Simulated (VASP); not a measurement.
# SbPd (Fm-3m) in VASP: further runs

SbPd is run at these levels: PBE, PBEsol, PBE+D4; tasks: single point.

All numbers are computed with VASP 6.6.1; they aren't measurements. Logs are shortened: lines on timing, memory, paths and dates and some standing lists are left out, and cuts for length are marked.

**1. The cell of the first run**

The structure is cubic, space group Fm-3m (No. 225). The conventional cell has a = 5.478 Å, b = 5.478 Å, c = 5.478 Å, α = 90.00°, β = 90.00°, γ = 90.00°. Pd (site symmetry m-3m) has 6 Sb at 2.74 Å within 3.6 Å. Sb (site symmetry m-3m) has 6 Pd at 2.74 Å within 3.6 Å.

**2. Single point, PBE (20.55 Å³/atom)**

Input file INCAR:

```
SYSTEM = SbPd
PREC = Accurate
ENCUT = 500
EDIFF = 1E-6
ISMEAR = 0
SIGMA = 0.05
LREAL = .FALSE.
LASPH = .TRUE.
NELM = 120
ALGO = Normal
ISIF = 2
LWAVE = .FALSE.
LCHARG = .FALSE.
GGA = PE
NBANDS = 14
GGA_COMPAT = .FALSE.
```

Input file KPOINTS:

```
regular mesh
0
G
  12 12 12
  0 0 0
```

Input file POSCAR:

```
SbPd
1.0
    0.0000000000      2.7391736649      2.7391736649
    2.7391736649      0.0000000000      2.7391736649
    2.7391736649      2.7391736649      0.0000000000
Pd Sb
1 1
Direct
    0.5000000000      0.5000000000      0.5000000000
    0.0000000000      0.0000000000      0.0000000000
```

Potentials or basis: VASP PAW PBE potentials, release 64 (Pd, Sb).

Run with:

```sh
$ cat potpaw_PBE.64/Pd/POTCAR potpaw_PBE.64/Sb/POTCAR > POTCAR
$ mpirun -np 1 vasp_std > vasp.out
```

OUTCAR:

```text
SYSTEM = SbPd
   PREC = Accurate
   ENCUT = 500
   EDIFF = 1E-6
   ISMEAR = 0
   LREAL = .FALSE.
   LASPH = .TRUE.
   NELM = 120
   ISIF = 2
   GGA = PE

 ion  position               nearest neighbor table
   1  0.500  0.500  0.500-   2 2.74   2 2.74   2 2.74   2 2.74   2 2.74   2 2.74
   2  0.000  0.000  0.000-   1 2.74   1 2.74   1 2.74   1 2.74   1 2.74   1 2.74

  LATTYP: Found a face centered cubic cell.
 ALAT       =     5.4783473298

  Lattice vectors:

 A1 = (   0.0000000000,   2.7391736649,   2.7391736649)
 A2 = (   2.7391736649,   0.0000000000,   2.7391736649)
 A3 = (   2.7391736649,   2.7391736649,   0.0000000000)

Analysis of symmetry for initial positions (statically):
=====================================================================
 Subroutine PRICEL returns:
 Original cell was already a primitive cell.

 Routine SETGRP: Setting up the symmetry group for a
 face centered cubic supercell.

 Subroutine GETGRP returns: Found 48 space group operations
 (whereof 48 operations were pure point group operations)
 out of a pool of 48 trial point group operations.

The static configuration has the point symmetry O_h .

Analysis of symmetry for dynamics (positions and initial velocities):
=====================================================================
 Subroutine PRICEL returns:
 Original cell was already a primitive cell.

 Routine SETGRP: Setting up the symmetry group for a
 face centered cubic supercell.

 Subroutine GETGRP returns: Found 48 space group operations
 (whereof 48 operations were pure point group operations)
 out of a pool of 48 trial point group operations.

The dynamic configuration has the point symmetry O_h .

 Subroutine INISYM returns: Found 48 space group operations
 (whereof 48 operations are pure point group operations),
 and found     1 'primitive' translations

----------------------------------------------------------------------------------------

                                     Primitive cell

  volume of cell :      41.1044

  direct lattice vectors                    reciprocal lattice vectors
     0.000000000  2.739173665  2.739173665    -0.182536802  0.182536802  0.182536802
     2.739173665  0.000000000  2.739173665     0.182536802 -0.182536802  0.182536802
     2.739173665  2.739173665  0.000000000     0.182536802  0.182536802 -0.182536802

  length of vectors
     3.873776547  3.873776547  3.873776547     0.316163015  0.316163015  0.316163015

  position of ions in fractional coordinates (direct lattice)
     0.500000000  0.500000000  0.500000000
     0.000000000  0.000000000  0.000000000

  ion indices of the primitive-cell ions
   primitive index   ion index
                 1           1
                 2           2

----------------------------------------------------------------------------------------
[... 87 lines left out ...]
   IALGO  =     38    algorithm
   IMIX   =      4    mixing-type and parameters
     AMIX     =   0.40;   BMIX     =  1.00
     AMIX_MAG =   1.60;   BMIX_MAG =  1.00
  volume/ion in A,a.u.               =      20.55       138.69
  Fermi-wavevector in a.u.,A,eV,Ry     =   1.169883  2.210758 18.621284  1.368626
  Thomas-Fermi vector in A             =   2.306349
   LORBIT       =      0    0 simple, 1 ext, 2 COOP (PROOUT), +10 PAW based schemes
   GGA     = PE    functional components
   LHFCALC =     F    Hartree Fock is set to
   AEXX    =    0.0000 exact exchange contribution
   IVDW    =     0    specifies the selected vdW correction
   LEPSILON=     F    determine dielectric tensor
   LRPA    =     F    only Hartree local field effects (RPA)
 non-spin polarized calculation
 Gauss-broadening in eV      SIGMA  =   0.05
  energy-cutoff  :      500.00
  volume of cell :       41.10
 maximum number of plane-waves:      1056
   NGX = 15   NGY = 15   NGZ = 15

 number of electron      14.9999996 magnetization

 Free energy of the ion-electron system (eV)
  ---------------------------------------------------
  ext. energy  EPLUGINS =         0.00000000
  ---------------------------------------------------
  free energy    TOTEN  =        -9.82094427 eV

  energy without entropy =       -9.81864940  energy(sigma->0) =       -9.81979683

 E-fermi :   9.1043     XC(G=0): -11.2610

 val. band max:        9.1031560155   @ k =   0.2500   0.1667   0.0000
 cond. band min:       9.1138076604   @ k =  -0.2500   0.2500   0.0833
 fundamental gap:      0.0106516449
 Fermi energy:         9.1042727916

 k-point     1 :       0.0000    0.0000    0.0000
  band No.  band energies     occupation
      1      -2.6492      2.00000
      2       5.9107      2.00000
      3       5.9107      2.00000
      4       5.9107      2.00000
      5       5.9429      2.00000
      6       5.9429      2.00000
      7      10.7350      0.00000
      8      10.7350      0.00000
      9      10.7350      0.00000
     10      15.3983      0.00000
     11      17.3853      0.00000
     12      18.9620      0.00000
     13      18.9620      0.00000
     14      18.9620      0.00000
[... 377 lines left out ...]
      1      -0.2437      2.00000
      2       3.3161      2.00000
      3       4.7895      2.00000
      4       4.8194      2.00000
      5       6.4712      2.00000
      6       6.5130      2.00000
      7       7.1788      2.00000
      8      10.3332      0.00000
      9      11.9338      0.00000
     10      14.0563      0.00000
     11      16.7056      0.00000
     12      16.9028      0.00000
     13      20.3196      0.00000
     14      21.2285      0.00000

 [... further k-points ...]

------------------------ aborting loop because EDIFF is reached ----------------------------------------

  FORCE on cell =-STRESS in cart. coord.  units (eV):
  Direction    XX          YY          ZZ          XY          YZ          ZX
  --------------------------------------------------------------------------------------
  -------------------------------------------------------------------------------------
  Total        1.0702865      1.0702865      1.0702865     -0.0000000      0.0000000     -0.0000000
  in kB       41.7178494     41.7178494     41.7178494     -0.0000000      0.0000000     -0.0000000
  external PRESSURE =      41.7178494 kB  Pullay stress =       0.0000000 kB

 VOLUME and BASIS-vectors are now :
 -----------------------------------------------------------------------------
  energy-cutoff  :      500.00
  volume of cell :       41.10
      direct lattice vectors                 reciprocal lattice vectors
     0.000000000  2.739173665  2.739173665    -0.182536802  0.182536802  0.182536802
     2.739173665  0.000000000  2.739173665     0.182536802 -0.182536802  0.182536802
     2.739173665  2.739173665  0.000000000     0.182536802  0.182536802 -0.182536802

 POSITION                                       TOTAL-FORCE (eV/Angst)
 -----------------------------------------------------------------------------------
      2.73917      2.73917      2.73917         0.000000      0.000000     -0.000000
      0.00000      0.00000      0.00000         0.000000     -0.000000      0.000000
 -----------------------------------------------------------------------------------
    total drift:                                0.000000      0.000000      0.000000

  FREE ENERGIE OF THE ION-ELECTRON SYSTEM (eV)
  ---------------------------------------------------
  free  energy   TOTEN  =        -9.8209442689 eV

  energy  without entropy=       -9.8186493958  energy(sigma->0) =       -9.81979683
```

OSZICAR:

```text
N       E                     dE             d eps       ncg     rms          rms(c)
DAV:   1     0.646372184384E+02    0.64637E+02   -0.59581E+03  2016   0.859E+02
DAV:   2    -0.830878831912E+01   -0.72946E+02   -0.66637E+02  2372   0.186E+02
DAV:   3    -0.992309518168E+01   -0.16143E+01   -0.16039E+01  2394   0.295E+01
DAV:   4    -0.993442360464E+01   -0.11328E-01   -0.11327E-01  2478   0.269E+00
DAV:   5    -0.993462932114E+01   -0.20572E-03   -0.20572E-03  2484   0.385E-01    0.575E+00
DAV:   6    -0.985227064627E+01    0.82359E-01   -0.45705E-01  2322   0.653E+00    0.303E+00
DAV:   7    -0.982817027510E+01    0.24100E-01   -0.85736E-02  2136   0.288E+00    0.195E+00
DAV:   8    -0.982107065760E+01    0.70996E-02   -0.23649E-02  2376   0.134E+00    0.203E-01
DAV:   9    -0.982099263900E+01    0.78019E-04   -0.42144E-04  2322   0.153E-01    0.169E-01
DAV:  10    -0.982094779107E+01    0.44848E-04   -0.21593E-04  2202   0.978E-02    0.301E-02
DAV:  11    -0.982094526336E+01    0.25277E-05   -0.58756E-05  2550   0.704E-02    0.197E-02
DAV:  12    -0.982094426895E+01    0.99442E-06   -0.35760E-06  2262   0.144E-02
   1 F= -.98209443E+01 E0= -.98197968E+01  d E =-.229487E-02
```

stdout:

```text
POSCAR found type information on POSCAR PdSb
 POSCAR found :  2 types and       2 ions
 scaLAPACK will be used
 LDA part: xc-table for (Slater+PW92), standard interpolation
 POSCAR, INCAR and KPOINTS ok, starting setup
 FFT: planning ... GRIDC
 FFT: planning ... GRID_SOFT
 FFT: planning ... GRID
 WAVECAR not read
 entering main loop
```

Run time: 47 s. Hardware: 1 thread of Intel Xeon 8481C, shared host; peak memory 0.18 GiB.

What came out:

| Property | Result |
| --- | --- |
| Free energy | -9.8209 eV |
| Pressure | 4.2 GPa |
| Band gap on the k mesh | zero (an odd number of electrons rules out a gap without spin polarisation) |

Levels at points of the mesh, in eV from the Fermi level:
```tsv
k point	band 5	band 6	band 7	band 8	band 9	band 10
(0.00, 0.00, 0.00)	-3.16	-3.16	1.63	1.63	1.63	6.29
(0.50, 0.00, 0.00)	-2.63	-2.63	-1.91	4.08	4.08	4.57
(0.50, 0.50, 0.00)	-2.39	-2.39	-1.24	-1.17	-1.17	2.15
```

Caveat: the cell stands under pressure; spin-orbit coupling is left out, which moves the levels of the heavy elements; an odd number of electrons without spin polarisation forces a metal; a magnetic or distorted state may lie lower.

(Part 1 of 2 ends here.)
